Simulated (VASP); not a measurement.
# NiTe2: structure and properties in VASP, part 8 of 11

What structure and properties does PBEsol + U give NiTe2, and how near are they to the measured ones? The start is a cell from a database of measured crystal structures.

VASP 6.6.1, plane waves and PAW; the level of theory is named at each step.

Still holding for the runs below: This run allows spin, but its moments start at zero, where symmetry between the spins tends to hold them, although Ni can carry a moment. The k-mesh is coarse for a metal. A U on the itinerant d states of such a compound is hard to justify; it moves the bands at the Fermi level.

So far. Step 8 (Second relaxation): It ends with a largest force of 0.003 eV/Å and a pressure of 0.03 GPa. The volume moved by only 0.05 %, so the volume is settled. Step 9 (Density, ELF and potential (PBEsol + U)): In this run the pressure is -0.02 GPa, small enough to go on. The relaxed cell has a = 3.792, c = 5.097 Å (conventional setting).

The database entry behind the starting cell is an old determination (1938), so it need not match the best structure at ambient conditions.

### Step 10. Bands along the symmetry lines (PBEsol + U)

Level of this step: PBEsol, DFT+U (Ni d 5 eV), zero-moment start; plane waves and PAW (Ni, Te) (VASP).

Levels along the symmetry lines show where the bands peak and cross; KPOINTS_OPT computes them in the converged potential.

Input file INCAR:

```
SYSTEM = NiTe2
PREC = Accurate
ENCUT = 400
EDIFF = 1E-06
NELM = 100
ISMEAR = 0
SIGMA = 0.05
LREAL = .FALSE.
ALGO = Normal
GGA = PS
NBANDS = 25
ISPIN = 2
MAGMOM = 0 -0 -0
LDAU = .TRUE.
LDAUTYPE = 2
LDAUL = 2 -1
LDAUU = 5 0
LDAUJ = 0 0
LDAUPRINT = 1
LASPH = .TRUE.
LMAXMIX = 4
LORBIT = 11
LWAVE = .FALSE.
LCHARG = .FALSE.
KPAR = 8
```

Input file POSCAR:

```
NiTe2
1.0
    3.7917165572      0.0000000000      0.0000000000
   -1.8958582786      3.2837228624      0.0000000000
    0.0000000000      0.0000000000      5.0968265630
Ni Te
1 2
Direct
    0.0000000000      0.0000000000      0.0000000000
    0.3333333333      0.6666666667      0.2534662775
    0.6666666667      0.3333333333      0.7465337225
```

Input file KPOINTS:

```
Automatic mesh
0
Gamma
8 8 5
0 0 0
```

Input file KPOINTS_OPT:

```
Line mode
16
Line-mode
Reciprocal
  0.00000000   0.00000000   0.00000000 GAMMA
  0.50000000   0.00000000   0.00000000 M

  0.50000000   0.00000000   0.00000000 M
  0.33333333   0.33333333   0.00000000 K

  0.33333333   0.33333333   0.00000000 K
  0.00000000   0.00000000   0.00000000 GAMMA

  0.00000000   0.00000000   0.00000000 GAMMA
  0.00000000   0.00000000   0.50000000 A

  0.00000000   0.00000000   0.50000000 A
  0.50000000   0.00000000   0.50000000 L

  0.50000000   0.00000000   0.50000000 L
  0.33333333   0.33333333   0.50000000 H

  0.33333333   0.33333333   0.50000000 H
  0.00000000   0.00000000   0.50000000 A

  0.50000000   0.00000000   0.50000000 L
  0.50000000   0.00000000   0.00000000 M

  0.33333333   0.33333333   0.00000000 K
  0.33333333   0.33333333   0.50000000 H
```

The projector-augmented-wave data sets are Ni and Te (PBE family, release 64).

The run is started by

```sh
> mpirun -np 8 vasp_std
```

What it wrote:

```text
[... set-up lines as in an earlier step ...]
 entering main loop
       N       E                     dE             d eps       ncg     rms          rms(c)
DAV:   1     0.106720295370E+03    0.10672E+03   -0.73769E+03  4064   0.672E+02
DAV:   2    -0.306656947545E+01   -0.10979E+03   -0.10243E+03  4468   0.172E+02
DAV:   3    -0.111660153090E+02   -0.80994E+01   -0.79885E+01  4986   0.529E+01
DAV:   4    -0.113227361272E+02   -0.15672E+00   -0.15662E+00  4729   0.723E+00
DAV:   5    -0.113268315845E+02   -0.40955E-02   -0.40952E-02  5150   0.123E+00    0.126E+01
DAV:   6    -0.113736669703E+02   -0.46835E-01   -0.23334E+00  4762   0.238E+01    0.840E+00
DAV:   7    -0.112550927259E+02    0.11857E+00   -0.23684E+00  4962   0.279E+01    0.673E+00
DAV:   8    -0.110501652970E+02    0.20493E+00   -0.91870E-01  4732   0.143E+01    0.135E+00
DAV:   9    -0.110533843837E+02   -0.32191E-02   -0.56154E-02  5067   0.234E+00    0.348E-01
DAV:  10    -0.110532372025E+02    0.14718E-03   -0.29330E-03  5641   0.684E-01    0.190E-01
DAV:  11    -0.110533805502E+02   -0.14335E-03   -0.56973E-04  6183   0.191E-01    0.620E-02
DAV:  12    -0.110533497001E+02    0.30850E-04   -0.11517E-04  5076   0.126E-01    0.270E-02
DAV:  13    -0.110533534226E+02   -0.37226E-05   -0.14736E-05  6357   0.300E-02    0.106E-02
DAV:  14    -0.110533547972E+02   -0.13746E-05   -0.14767E-06  2624   0.111E-02    0.408E-03
DAV:  15    -0.110533552064E+02   -0.40913E-06   -0.90707E-07  2767   0.632E-03
   1 F= -.11053355E+02 E0= -.11052451E+02  d E =-.180867E-02  mag=    -0.0000
 Start KPOINTS_OPT (optional k-point list driver)
k-point batch [1-40\144]
       N       E                     dE             ncg
DAV:   1     0.825243856057E+04   -0.11673E+05     4024
DAV:   2     0.386274625699E+04   -0.43897E+04     4394
DAV:   3     0.353493204288E+04   -0.32781E+03     5092
DAV:   4     0.352869053321E+04   -0.62415E+01     4805
DAV:   5     0.352852585778E+04   -0.16468E+00     5145
DAV:   6     0.352851884352E+04   -0.70143E-02     5018
DAV:   7     0.352851851061E+04   -0.33291E-03     5328
DAV:   8     0.352851849430E+04   -0.16314E-04     4736
DAV:   9     0.352851849358E+04   -0.71583E-06     3658
[...]
k-point batch [121-144\144]
       N       E                     dE             ncg
DAV:   1     0.126471232173E+05   -0.11417E+05     2408
DAV:   2     0.100101229285E+05   -0.26370E+04     2751
DAV:   3     0.981790545085E+04   -0.19222E+03     2927
DAV:   4     0.981426941121E+04   -0.36360E+01     2871
DAV:   5     0.981417082336E+04   -0.98588E-01     3056
DAV:   6     0.981416651850E+04   -0.43049E-02     3142
DAV:   7     0.981416632088E+04   -0.19762E-03     3131
DAV:   8     0.981416631048E+04   -0.10399E-04     2984
DAV:   9     0.981416631001E+04   -0.46886E-06     2267
```

Wall time 66 s (8 MPI ranks of Intel Xeon Platinum 8175M at 2.50GHz (Skylake/Cascade Lake), shared host); peak memory 2.4 GiB.

From OUTCAR (step 10):

```text
   k-points           NKPTS =     40   k-points in BZ     NKDIM =     40   number of bands    NBANDS=     25

   NELECT =      22.0000    total number of electrons

atom =   1  type =  1  l = 2

 onsite density matrix

spin component  1

  0.8811  0.0000 -0.0000  0.0691  0.0000
  0.0000  0.8345 -0.0000  0.0000  0.0691
 -0.0000 -0.0000  0.9260 -0.0000 -0.0000
  0.0691  0.0000 -0.0000  0.8345  0.0000
  0.0000  0.0691 -0.0000  0.0000  0.8811

spin component  2

  0.8811  0.0000 -0.0000  0.0690  0.0000
  0.0000  0.8345 -0.0000  0.0000  0.0690
 -0.0000 -0.0000  0.9260 -0.0000 -0.0000
  0.0690  0.0000 -0.0000  0.8345  0.0000
  0.0000  0.0690 -0.0000  0.0000  0.8811

 occupancies and eigenvectors

  o =  0.7849  v =  0.0000 -0.8123  0.0000  0.0000  0.5833  0.0000  0.0000  0.0000  0.0000  0.0000      0.0000  0.0000  0.0000  0.0000  0.0000  0.0000  0.0000  0.0000  0.0000  0.0000
  o =  0.7849  v = -0.5833  0.0000 -0.0000  0.8123  0.0000  0.0000  0.0000  0.0000  0.0000  0.0000      0.0000  0.0000  0.0000  0.0000  0.0000  0.0000  0.0000  0.0000  0.0000  0.0000
  o =  0.7849  v =  0.0000  0.0000  0.0000  0.0000  0.0000  0.0000  0.8123 -0.0000 -0.0000 -0.5833      0.0000  0.0000  0.0000  0.0000  0.0000  0.0000  0.0000  0.0000  0.0000  0.0000
  o =  0.7849  v =  0.0000  0.0000  0.0000  0.0000  0.0000  0.5833 -0.0000  0.0000 -0.8123  0.0000      0.0000  0.0000  0.0000  0.0000  0.0000  0.0000  0.0000  0.0000  0.0000  0.0000
  o =  0.9260  v =  0.0000  0.0000  1.0000  0.0000  0.0000  0.0000  0.0000  0.0000  0.0000  0.0000      0.0000  0.0000  0.0000  0.0000  0.0000  0.0000  0.0000  0.0000  0.0000  0.0000
  o =  0.9260  v =  0.0000  0.0000  0.0000  0.0000  0.0000  0.0000  0.0000  1.0000  0.0000  0.0000      0.0000  0.0000  0.0000  0.0000  0.0000  0.0000  0.0000  0.0000  0.0000  0.0000
  o =  0.9306  v =  0.0000  0.5833 -0.0000 -0.0000  0.8123  0.0000  0.0000  0.0000  0.0000  0.0000      0.0000  0.0000  0.0000  0.0000  0.0000  0.0000  0.0000  0.0000  0.0000  0.0000
  o =  0.9306  v = -0.8123  0.0000  0.0000 -0.5833 -0.0000  0.0000  0.0000  0.0000  0.0000  0.0000      0.0000  0.0000  0.0000  0.0000  0.0000  0.0000  0.0000  0.0000  0.0000  0.0000
  o =  0.9306  v =  0.0000  0.0000  0.0000  0.0000  0.0000  0.0000 -0.5833  0.0000  0.0000 -0.8123      0.0000  0.0000  0.0000  0.0000  0.0000  0.0000  0.0000  0.0000  0.0000  0.0000
  o =  0.9306  v =  0.0000  0.0000  0.0000  0.0000  0.0000  0.8123  0.0000 -0.0000  0.5833  0.0000      0.0000  0.0000  0.0000  0.0000  0.0000  0.0000  0.0000  0.0000  0.0000  0.0000

 E-fermi :   8.8285

 spin component 1
 k-point     1 :       0.0000    0.0000    0.0000
  band No.  band energies     occupation
    ...
      4       4.6786      1.00000
      5       4.6786      1.00000
      6       5.8328      1.00000
      7       5.8328      1.00000
      8       6.3280      1.00000
      9       9.3359      0.00000
     10       9.3359      0.00000
     11       9.7000      0.00000
     12       9.7000      0.00000
     13      11.6307      0.00000
    ...

 k-point     2 :       0.1250   -0.0000    0.0000
  band No.  band energies     occupation
    ...
      6       5.7753      1.00000
      7       5.7950      1.00000
      8       6.2714      1.00000
      9       7.7353      1.00000
     10       8.3671      1.00000
     11       9.4281      0.00000
     12      10.4819      0.00000
     13      11.3308      0.00000
     14      13.3553      0.00000
     15      14.6691      0.00000
    ...

  Total       -0.0018166     -0.0018166     -0.0228980      0.0000000     -0.0000000      0.0000000
  in kB       -0.0458636     -0.0458636     -0.5781044      0.0000000     -0.0000000      0.0000000
  external PRESSURE =      -0.2232772 kB  Pullay stress =       0.0000000 kB

 POSITION                                       TOTAL-FORCE (eV/Angst)
 -----------------------------------------------------------------------------------
      0.00000      0.00000      0.00000         0.000000      0.000000      0.000000
     -0.00000      2.18915      1.29187        -0.000000     -0.000000     -0.003375
      1.89586      1.09457      3.80495         0.000000      0.000000      0.003375
 -----------------------------------------------------------------------------------
    total drift:                               -0.000000      0.000000      0.000000

  FREE ENERGIE OF THE ION-ELECTRON SYSTEM (eV)
  ---------------------------------------------------
  free  energy   TOTEN  =       -11.0533552064 eV

  energy  without entropy=      -11.0515465354  energy(sigma->0) =      -11.05245087

[... 19 parts as in an earlier step ...]

[... 3 further parts left out ...]
```

Spin-orbit coupling is off here; with elements this heavy it splits and shifts levels by tenths of an eV or more.

Numbers from this step:

| Property | Result |
| --- | --- |
| bands | 25 |
| pressure | -0.02233 GPa |

Both spin channels agree. Electronic bands along the path, in eV, zero at the Fermi level; # counts the bands kept:

| point | #6 | #7 | #8 | #9 | #10 | #11 | #12 | #13 |
| --- | --- | --- | --- | --- | --- | --- | --- | --- |
| Γ | -2.50 | 0.51 | 0.51 | 0.87 | 0.87 | 2.80 | 3.50 | 5.94 |
| 0.53 of the way | -2.88 | -2.38 | -1.63 | -0.71 | 1.40 | 2.17 | 3.89 | 6.74 |
| M | -3.03 | -2.97 | -2.88 | -2.14 | -0.16 | 2.29 | 3.17 | 6.06 |
| 0.47 of the way | -2.91 | -2.74 | -2.62 | -1.62 | -0.32 | 0.98 | 3.96 | 4.59 |
| K | -3.04 | -1.93 | -1.93 | -1.91 | -0.51 | -0.51 | 3.20 | 7.58 |
| 0.53 of the way | -2.89 | -2.34 | -2.29 | 0.58 | 0.76 | 1.68 | 4.92 | 5.51 |
| Γ | -2.50 | 0.51 | 0.51 | 0.87 | 0.87 | 2.80 | 3.50 | 5.94 |
| 0.47 of the way | -2.41 | 0.09 | 0.09 | 1.39 | 1.39 | 1.50 | 3.89 | 6.08 |
| A | -1.68 | -0.73 | -0.19 | -0.19 | 1.80 | 1.80 | 4.83 | 5.54 |
| 0.47 of the way | -2.63 | -1.26 | -0.77 | -0.43 | 0.74 | 0.75 | 4.31 | 5.27 |
| L | -2.87 | -2.70 | -1.96 | -0.19 | 0.28 | 1.26 | 4.83 | 4.96 |
| 0.47 of the way | -2.95 | -2.72 | -2.47 | -1.79 | 1.71 | 2.10 | 5.64 | 6.02 |
| H | -2.86 | -2.86 | -2.60 | -2.60 | 2.51 | 2.51 | 7.21 | 7.21 |
| 0.53 of the way | -2.68 | -1.68 | -1.21 | -0.92 | 0.53 | 1.48 | 5.46 | 5.81 |
| A | -1.68 | -0.73 | -0.19 | -0.19 | 1.80 | 1.80 | 4.83 | 5.54 |
| jump to L | -2.87 | -2.70 | -1.96 | -0.19 | 0.28 | 1.26 | 4.83 | 4.96 |
| 0.47 of the way | -2.88 | -2.86 | -2.46 | -1.21 | 1.09 | 1.14 | 3.62 | 4.31 |
| M | -3.03 | -2.97 | -2.88 | -2.14 | -0.16 | 2.29 | 3.17 | 6.06 |
| jump to K | -3.04 | -1.93 | -1.93 | -1.91 | -0.51 | -0.51 | 3.20 | 7.58 |
| 0.47 of the way | -3.10 | -2.79 | -2.29 | -2.29 | 0.77 | 0.77 | 4.68 | 7.81 |
| H | -2.86 | -2.86 | -2.60 | -2.60 | 2.51 | 2.51 | 7.21 | 7.21 |

Of the projections kept (Ni, Te), the largest for each band there; the rest of the weight can lie on other orbitals:

| point | #6 | #7 | #8 | #9 | #10 | #11 | #12 | #13 |
| --- | --- | --- | --- | --- | --- | --- | --- | --- |
| Γ | Ni 0.94 | Te 0.85 | Te 0.85 | Te 0.54 | Te 0.54 | Te 0.99 | Te 0.80 | Ni 0.57 |
| M | Te 0.83 | Ni 0.99 | Ni 0.99 | Ni 0.79 | Ni 0.67 | Te 0.66 | Ni 0.60 | Te 0.57 |
| K | Ni 0.99 | Ni 0.65 | Ni 0.65 | Te 0.77 | Ni 0.73 | Ni 0.73 | Ni 0.60 | Te 0.73 |
| Γ | Ni 0.94 | Te 0.85 | Te 0.85 | Te 0.54 | Te 0.54 | Te 0.99 | Te 0.80 | Ni 0.57 |
| A | Te 0.95 | Te 0.57 | Te 0.90 | Te 0.90 | Te 0.57 | Te 0.57 | Te 0.62 | Ni 0.51 |
| L | Ni 0.98 | Ni 0.91 | Te 0.78 | Te 0.86 | Ni 0.52 | Ni 0.52 | Te 0.54 | Te 0.97 |

There is no gap at this level.

(Continued in part 9 of 11.)

[Lines on the potential files, build, host, timing and source positions are cut from VASP's logs without a mark.]

[Logs are printed without paths, hosts, clocks, repeated set-up lines and the standing remarks that a program may print on its own settings, such as how far it seeks lower states.]

[Hosts, paths, dates, database ids (printed as entryN), source tags and the programs' standing remarks are cut or masked in the printed files.]

[A measured line is paired with the nearest computed mode of its activity, which favours agreement.]

[In band tables of VASP the shares of atoms and orbitals are scaled to a sum of 1 inside the atoms' spheres.]
